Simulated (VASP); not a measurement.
Computed with rev-vdW-DF2, VASP's PBE PAW potentials (set 64) (plane waves; VASP 6.6.1).

VASP ran on this input.

File KPOINTS:
```
Automatic
0
gamma
 10 10 6
0 0 0
```

**INCAR**
```
SYSTEM = TiS2
PREC = Accurate
ENCUT = 520
EDIFF = 1E-7
NELM = 100
ALGO = Normal
LREAL = .FALSE.
LASPH = .TRUE.
ISMEAR = 1
SIGMA = 0.1
GGA = MK
PARAM1 = 0.1234568
PARAM2 = 0.7114
ZAB_VDW = -1.8867
LUSE_VDW = .TRUE.
AGGAC = 0.0
LMAXMIX = 4
LWAVE = .FALSE.
LCHARG = .FALSE.
ISIF = 4
IBRION = 2
NSW = 30
EDIFFG = -0.01
```

POSCAR:
```
TiS2
1.0
  1.7085785003  -2.9593451388   0.0000000000
  1.7085785003   2.9593451388   0.0000000000
  0.0000000000   0.0000000000   5.7481012825
Ti S
1 2
Direct
  0.0000000000   0.0000000000   0.0000000000
  0.3333330000   0.6666670000   0.2509534971
  0.6666670000   0.3333330000   0.7490465029
```

POTCAR, in this order: Ti_sv S (PBE.64 set). Program: vasp_std.

**Question.** What will the output report for the number of irreducible k-points (NKPTS), largest plane-wave count, number of space-group operations, FFT grid (NGX, NGY, NGZ)?

**Answer.** 
```
Quantity                                       Value
--------------------------------------  ------------
number of irreducible k-points (NKPTS)            72
largest plane-wave count                        1583
number of space-group operations                  12
FFT grid (NGX, NGY, NGZ)                28 × 28 × 48
```

The compound is TiS2 in the 1T layered structure. This cell is one point of a volume scan, at 1.03 of the reference volume. Symmetry was kept, so distortions that lower it aren't found.
